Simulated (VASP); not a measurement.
A 63-atom supercell of C (diamond) holds Mg on the C site with a neighbouring C vacancy in charge state -2. It is relaxed twice, once without spin polarisation (0 μB) and once spin-polarised with the total moment held at 2 μB. All values below come from PBE GGA, VASP's PBE PAW potentials (set 64) (plane waves; VASP). Numerical set-up: PREC = Normal, LREAL = Auto, ISYM = 0, NELECT = 252.0, EDIFF = 1E-5, 400 eV cut-off, 1×1×1 Γ-centred mesh, Gaussian smearing of 0.050 eV, potentials C Mg.

The cell is charged, with a uniform compensating background. The supercell is sampled at Γ alone, which is coarse: total energies, pressure and levels can be off, energies of defects by several tenths of an eV.

Q: Which spin state lies lower, and by how much?

A: The state with 2 μB lies lower, by 0.23 eV. The run without spin polarisation leaves levels half filled at the Fermi level, so it isn't a true singlet, and the difference isn't a singlet–triplet splitting.

The cell is a supercell with a defect, built from C (diamond).
